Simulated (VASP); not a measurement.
These are PBE GGA with D4 dispersion, VASP's PBE PAW potentials (set 64) (plane waves; VASP) values and carry that method's errors.

Input for VASP

**POSCAR**
```
MnAs
1
    1.8015174418    -3.1203192856     0.0000000000
    1.8015174418     3.1203192856     0.0000000000
    0.0000000000     0.0000000000     5.4366125811
Mn As
2 2
Direct
  1.0000000000   0.0000000000   0.5000000000
  1.0000000000   0.0000000000   0.0000000000
  0.3333330000   0.6666670000   0.2500000000
  0.6666670000   0.3333330000   0.7500000000
```

### INCAR
```
SYSTEM = MnAs
PREC = Accurate
ENCUT = 520
EDIFF = 1E-7
NELM = 100
ALGO = Normal
LREAL = .FALSE.
LASPH = .TRUE.
ISMEAR = 1
SIGMA = 0.1
GGA = PE
IVDW = 13
LMAXMIX = 4
ISPIN = 2
MAGMOM = 2.8 2.8 -0.1 -0.1
LORBIT = 10
LWAVE = .FALSE.
LCHARG = .FALSE.
ISIF = 4
IBRION = 2
NSW = 30
EDIFFG = -0.01
```

KPOINTS:
```
Automatic mesh
0
Gamma
10 10 6
0 0 0
```

POTCAR, in this order: Mn_pv As (PBE.64 set). Program: vasp_std.

Question: What does the run give for the energy per atom (σ→0), cell moment, dispersion energy, band gap (on the k-mesh)?

Answer: 
- energy per atom (σ→0): -7.501 eV/atom
- cell moment: 5.33 μB
- dispersion energy: -40.51 kcal/mol
- band gap (on the k-mesh): none (metal, semimetal or under 0.01 eV)

File OSZICAR:
```
...
DAV:   2    -0.282487986491E+02    0.13120E-03   -0.27131E-04  6302   0.170E-01    0.595E-02
DAV:   3    -0.282487697469E+02    0.28902E-04   -0.13692E-04  6002   0.131E-01    0.477E-02
DAV:   4    -0.282487510902E+02    0.18657E-04   -0.45844E-05  6039   0.726E-02    0.134E-02
DAV:   5    -0.282487518208E+02   -0.73057E-06   -0.27099E-06  5742   0.127E-02    0.655E-03
DAV:   6    -0.282487501836E+02    0.16371E-05   -0.33985E-07  4849   0.557E-03    0.233E-03
DAV:   7    -0.282487494405E+02    0.74310E-06   -0.70856E-08  2863   0.278E-03    0.105E-03
DAV:   8    -0.282487494276E+02    0.12961E-07   -0.16505E-08  2826   0.149E-03
   2 F= -.30005313E+02 E0= -.30005440E+02  d E =-.452732E-04  mag=     5.3321
```

The compound is MnAs in the NiAs type structure. This run relaxes it. Symmetry was kept, so distortions that lower it aren't found.
